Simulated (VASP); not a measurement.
Level of theory: r2SCAN meta-GGA, VASP's PBE PAW potentials (set 64) (plane waves; VASP).

A VASP calculation is set up with these files.

**INCAR**
```
# general
SYSTEM  = TiS2
PREC    = Accurate
ENCUT   = 400
LREAL   = .FALSE.
LASPH   = .TRUE.

# electronic loop
EDIFF   = 1E-6
NELM    = 100
ALGO    = Normal
LMAXMIX = 4
LMIXTAU = .TRUE.

# smearing
ISMEAR  = 0
SIGMA   = 0.05

# functional
METAGGA = R2SCAN

# ions
IBRION  = 2
NSW     = 60
ISIF    = 3
EDIFFG  = -0.02

# output
LWAVE   = .FALSE.
LCHARG  = .FALSE.
```

File POSCAR:
```
TiS2
1.0
  1.7104864408  -2.9626497965   0.0000000000
  1.7104864408   2.9626497965   0.0000000000
  0.0000000000   0.0000000000   5.7325839254
Ti S
1 2
Cartesian
  0.0000000000   0.0000000000   0.0000000000
  1.7104864408   0.9875519073   1.4003120577
  1.7104864408  -0.9875519073   4.3322718677
```

### KPOINTS
```
Automatic mesh
0
Gamma
7 7 4
0 0 0
```

POTCAR, in this order: Ti_sv S (PBE.64 set). Program: vasp_std.

What VASP printed:

### OSZICAR
```
...
DAV:   5    -0.334680539449E+02   -0.12632E-03   -0.47669E-04  1120   0.190E-01    0.805E-02
DAV:   6    -0.334680558363E+02   -0.18914E-05   -0.77905E-04  1280   0.222E-01    0.438E-02
DAV:   7    -0.334681324556E+02   -0.76619E-04   -0.27241E-04   928   0.171E-01    0.171E-02
DAV:   8    -0.334681315108E+02    0.94479E-06   -0.60382E-05   936   0.804E-02    0.668E-03
DAV:   9    -0.334681461303E+02   -0.14619E-04   -0.12606E-05  1104   0.322E-02    0.472E-03
DAV:  10    -0.334681387584E+02    0.73719E-05   -0.29411E-06   904   0.167E-02    0.674E-04
DAV:  11    -0.334681461718E+02   -0.74135E-05   -0.48946E-07   464   0.814E-03    0.471E-04
DAV:  12    -0.334681439764E+02    0.21955E-05   -0.54002E-08   472   0.225E-03    0.268E-04
DAV:  13    -0.334681456675E+02   -0.16912E-05   -0.31135E-08   464   0.179E-03    0.122E-04
DAV:  14    -0.334681451276E+02    0.53991E-06   -0.93259E-09   472   0.969E-04
   5 F= -.33468145E+02 E0= -.33468145E+02  d E =-.322786E-02
       N       E                     dE             d eps       ncg     rms          rms(c)
DAV:   1    -0.335441840675E+02   -0.76038E-01   -0.49496E+00   944   0.223E+01    0.280E+00
DAV:   2    -0.335168622320E+02    0.27322E-01   -0.16107E+00  1048   0.119E+01    0.179E+00
DAV:   3    -0.334713324439E+02    0.45530E-01   -0.32278E-01  1112   0.444E+00    0.617E-01
DAV:   4    -0.334674551962E+02    0.38772E-02   -0.28906E-02  1112   0.128E+00    0.321E-01
DAV:   5    -0.334679254719E+02   -0.47028E-03   -0.17221E-03  1136   0.389E-01    0.164E-01
DAV:   6    -0.334679606350E+02   -0.35163E-04   -0.34499E-03  1144   0.494E-01    0.800E-02
DAV:   7    -0.334682558735E+02   -0.29524E-03   -0.12572E-03   936   0.368E-01    0.392E-02
DAV:   8    -0.334683419427E+02   -0.86069E-04   -0.17375E-04   928   0.143E-01    0.124E-02
DAV:   9    -0.334683621043E+02   -0.20162E-04   -0.64519E-05  1144   0.709E-02    0.104E-02
DAV:  10    -0.334683478493E+02    0.14255E-04   -0.18274E-05   928   0.408E-02    0.301E-03
DAV:  11    -0.334683681691E+02   -0.20320E-04   -0.32227E-06   936   0.200E-02    0.148E-03
DAV:  12    -0.334683616931E+02    0.64761E-05   -0.35869E-07   488   0.641E-03    0.620E-04
DAV:  13    -0.334683655443E+02   -0.38512E-05   -0.11450E-07   456   0.329E-03    0.625E-04
DAV:  14    -0.334683645996E+02    0.94463E-06   -0.30537E-08   472   0.163E-03
   6 F= -.33468365E+02 E0= -.33468365E+02  d E =-.344733E-02
       N       E                     dE             d eps       ncg     rms          rms(c)
DAV:   1    -0.334838592748E+02   -0.15494E-01   -0.91035E-01   984   0.948E+00    0.112E+00
DAV:   2    -0.334746919787E+02    0.91673E-02   -0.22872E-01  1032   0.455E+00    0.685E-01
DAV:   3    -0.334694739890E+02    0.52180E-02   -0.53248E-02  1112   0.178E+00    0.242E-01
DAV:   4    -0.334687235998E+02    0.75039E-03   -0.76285E-03  1160   0.729E-01    0.156E-01
DAV:   5    -0.334687565917E+02   -0.32992E-04   -0.69024E-04  1064   0.199E-01    0.698E-02
DAV:   6    -0.334689014081E+02   -0.14482E-03   -0.64572E-04  1400   0.174E-01    0.450E-02
DAV:   7    -0.334688509086E+02    0.50499E-04   -0.21588E-04   904   0.145E-01    0.122E-02
DAV:   8    -0.334688817388E+02   -0.30830E-04   -0.96270E-05   928   0.980E-02    0.102E-02
DAV:   9    -0.334688879774E+02   -0.62386E-05   -0.15747E-05   952   0.410E-02    0.372E-03
DAV:  10    -0.334688912604E+02   -0.32830E-05   -0.10954E-06   504   0.100E-02    0.146E-03
DAV:  11    -0.334688870208E+02    0.42396E-05   -0.41503E-07   472   0.690E-03    0.587E-04
DAV:  12    -0.334688889153E+02   -0.18944E-05   -0.92629E-08   464   0.293E-03    0.318E-04
DAV:  13    -0.334688874164E+02    0.14988E-05   -0.31265E-08   472   0.183E-03    0.198E-04
DAV:  14    -0.334688881537E+02   -0.73730E-06   -0.14637E-08   472   0.120E-03
   7 F= -.33468888E+02 E0= -.33468888E+02  d E =-.397089E-02
       N       E                     dE             d eps       ncg     rms          rms(c)
DAV:   1    -0.334832652288E+02   -0.14378E-01   -0.57631E-01   896   0.908E+00    0.954E-01
DAV:   2    -0.334772287459E+02    0.60365E-02   -0.21897E-01  1104   0.434E+00    0.654E-01
DAV:   3    -0.334702791574E+02    0.69496E-02   -0.48994E-02  1104   0.167E+00    0.249E-01
DAV:   4    -0.334694939402E+02    0.78522E-03   -0.76421E-03  1280   0.638E-01    0.133E-01
DAV:   5    -0.334695186876E+02   -0.24747E-04   -0.45843E-04  1032   0.199E-01    0.863E-02
DAV:   6    -0.334694524634E+02    0.66224E-04   -0.34316E-04   944   0.180E-01    0.590E-02
DAV:   7    -0.334695399873E+02   -0.87524E-04   -0.30025E-04   912   0.166E-01    0.263E-02
DAV:   8    -0.334695558810E+02   -0.15894E-04   -0.52955E-05   936   0.745E-02    0.247E-02
DAV:   9    -0.334695597658E+02   -0.38848E-05   -0.76402E-06   944   0.313E-02    0.138E-02
DAV:  10    -0.334695558488E+02    0.39170E-05   -0.99018E-06   896   0.313E-02    0.185E-03
DAV:  11    -0.334695636406E+02   -0.77918E-05   -0.89013E-07   472   0.111E-02    0.190E-03
DAV:  12    -0.334695623839E+02    0.12568E-05   -0.31428E-07   448   0.686E-03    0.125E-03
DAV:  13    -0.334695642123E+02   -0.18284E-05   -0.96600E-08   448   0.364E-03    0.402E-04
DAV:  14    -0.334695635220E+02    0.69026E-06   -0.25886E-08   448   0.179E-03
   8 F= -.33469564E+02 E0= -.33469563E+02  d E =-.675368E-03
       N       E                     dE             d eps       ncg     rms          rms(c)
DAV:   1    -0.334695941188E+02   -0.29906E-04   -0.12338E-03   896   0.421E-01    0.438E-02
DAV:   2    -0.334695800529E+02    0.14066E-04   -0.44075E-04  1080   0.195E-01    0.294E-02
DAV:   3    -0.334695665386E+02    0.13514E-04   -0.10245E-04  1128   0.760E-02    0.116E-02
DAV:   4    -0.334695647717E+02    0.17669E-05   -0.17299E-05  1272   0.315E-02    0.637E-03
DAV:   5    -0.334695659063E+02   -0.11346E-05   -0.95589E-07   592   0.942E-03    0.410E-03
DAV:   6    -0.334695642569E+02    0.16494E-05   -0.83522E-07   448   0.102E-02    0.222E-03
DAV:   7    -0.334695652437E+02   -0.98684E-06   -0.60348E-07   448   0.827E-03
   9 F= -.33469565E+02 E0= -.33469565E+02  d E =-.677090E-03
       N       E                     dE             d eps       ncg     rms          rms(c)
DAV:   1    -0.334714570310E+02   -0.18928E-02   -0.16914E-01   896   0.495E+00    0.423E-01
DAV:   2    -0.334701268134E+02    0.13302E-02   -0.11127E-02   976   0.108E+00    0.221E-01
DAV:   3    -0.334691688747E+02    0.95794E-03   -0.36799E-03  1056   0.481E-01    0.743E-02
DAV:   4    -0.334693099517E+02   -0.14108E-03   -0.90169E-04   920   0.284E-01    0.365E-02
DAV:   5    -0.334693508332E+02   -0.40881E-04   -0.77155E-04  1000   0.247E-01    0.311E-02
DAV:   6    -0.334694432226E+02   -0.92389E-04   -0.15121E-04  1312   0.973E-02    0.227E-02
DAV:   7    -0.334694900868E+02   -0.46864E-04   -0.32393E-05   904   0.534E-02    0.114E-02
DAV:   8    -0.334694895522E+02    0.53456E-06   -0.71617E-06  1056   0.223E-02
  10 F= -.33469490E+02 E0= -.33469489E+02  d E =0.756915E-04
       N       E                     dE             d eps       ncg     rms          rms(c)
DAV:   1    -0.334702955366E+02   -0.80545E-03   -0.52211E-02   896   0.276E+00    0.234E-01
DAV:   2    -0.334698941011E+02    0.40144E-03   -0.33740E-03   984   0.598E-01    0.122E-01
DAV:   3    -0.334695850428E+02    0.30906E-03   -0.10984E-03  1064   0.263E-01    0.406E-02
DAV:   4    -0.334696552034E+02   -0.70161E-04   -0.26859E-04   920   0.154E-01    0.213E-02
DAV:   5    -0.334696735796E+02   -0.18376E-04   -0.17150E-04  1144   0.111E-01    0.165E-02
DAV:   6    -0.334696695833E+02    0.39963E-05   -0.33342E-05  1224   0.396E-02    0.134E-02
DAV:   7    -0.334696895216E+02   -0.19938E-04   -0.11845E-05   896   0.297E-02    0.646E-03
DAV:   8    -0.334696878740E+02    0.16476E-05   -0.15349E-06   456   0.110E-02    0.412E-03
DAV:   9    -0.334696891632E+02   -0.12892E-05   -0.21982E-06   672   0.162E-02    0.118E-03
DAV:  10    -0.334696899207E+02   -0.75749E-06   -0.53908E-07   448   0.793E-03
  11 F= -.33469690E+02 E0= -.33469690E+02  d E =-.124677E-03
```

**OUTCAR**
```
------------------------ aborting loop because EDIFF is reached ----------------------------------------
  FORCE on cell =-STRESS in cart. coord.  units (eV):
  Direction    XX          YY          ZZ          XY          YZ          ZX
  --------------------------------------------------------------------------------------
  Total        0.0008920      0.0008920      0.0023387      0.0000000     -0.0000000     -0.0000000
  in kB        0.0237431      0.0237431      0.0622519      0.0000000     -0.0000000     -0.0000000
  external PRESSURE =       0.0365794 kB  Pullay stress =       0.0000000 kB
  volume of cell :       60.19
      direct lattice vectors                 reciprocal lattice vectors
     1.714505816 -2.969611562 -0.000000000     0.291629224 -0.168372189  0.000000000
     1.714505816  2.969611562  0.000000000     0.291629224  0.168372189 -0.000000000
     0.000000000  0.000000000  5.910938883     0.000000000 -0.000000000  0.169177862
 POSITION                                       TOTAL-FORCE (eV/Angst)
 -----------------------------------------------------------------------------------
      0.00000      0.00000      0.00000         0.000000      0.000000     -0.000000
      1.71451      0.98987      1.40013         0.000000      0.000000      0.001103
      1.71451     -0.98987      4.51081        -0.000000     -0.000000     -0.001103
 -----------------------------------------------------------------------------------
    total drift:                                0.000000     -0.000000      0.000000
  FREE ENERGIE OF THE ION-ELECTRON SYSTEM (eV)
  ---------------------------------------------------
  free  energy   TOTEN  =       -33.4696899207 eV

  energy  without entropy=      -33.4696896819  energy(sigma->0) =      -33.46968980

 reached required accuracy - stopping structural energy minimisation
```
(Selected blocks of OUTCAR.)

File CONTCAR:
```
TiS2
   1.00000000000000
     1.7145058164079621   -2.9696115618680454   -0.0000000000000000
     1.7145058164079621    2.9696115618680454    0.0000000000000000
     0.0000000000000000    0.0000000000000000    5.9109388833263301
  Ti              S
     1     2
Direct
     0.0000000000000000    0.0000000000000000    0.0000000000000000
     0.3333330000000032    0.6666669999999968    0.2368709398470982
     0.6666669999999968    0.3333330000000032    0.7631290601529018
```

Energy and stress use the plane-wave basis of the starting cell.

The compound is TiS2 in the 1T layered structure. This run relaxes it. Symmetry was kept, so distortions that lower it aren't found. The start is the result of an earlier pass.
